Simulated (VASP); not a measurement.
Data:

```
Dy
1.0
    3.57873     0.00000     0.00000
   -1.78937     3.09927     0.00000
    0.00000     0.00000     5.48164
Dy
2
Direct
  0.33333   0.66667   0.25000
  0.66667   0.33333   0.75000
```

Computed with PBE GGA, VASP's PBE PAW potentials (set 64) (plane waves; VASP). Numerical set-up: 300 eV cut-off, 9×9×5 Γ-centred mesh, Gaussian smearing of 0.10 eV, potentials Dy.

At this cut-off the stress carries a Pulay error, which pulls relaxed volumes low. Energy and stress use the plane-wave basis of the starting cell. The run has a spin-polarised start.

Problem. The ions, cell shape and volume are relaxed. Which structure does the run end with?

Solution. 
```
Dy
1.0
    3.59253     0.00000     0.00000
   -1.79627     3.11122     0.00000
    0.00000     0.00000     5.70852
Dy
2
Direct
  0.33333   0.66667   0.25000
  0.66667   0.33333   0.75000
```
Space group P6_3/mmc (194), at a tolerance of 0.03 Å. The cell ends with 9.66 μB, on the sites 4.64 4.64 μB.

Problem. How do energy and volume change from the first to the last step?

Solution. The energy (σ→0) changes by -20.3 meV/atom and the volume by +4.9 %, in 12 ionic steps.

The structure comes from a computed database's Dy entry; how it stands against other phases isn't given here. This run relaxes it. Symmetry was kept, so distortions that lower it aren't found. The run is one of a series of settings (EDIFFG = -0.01, IBRION = 2, ISIF = 3, NSW = 50 against the base run), some of them coarse on purpose.
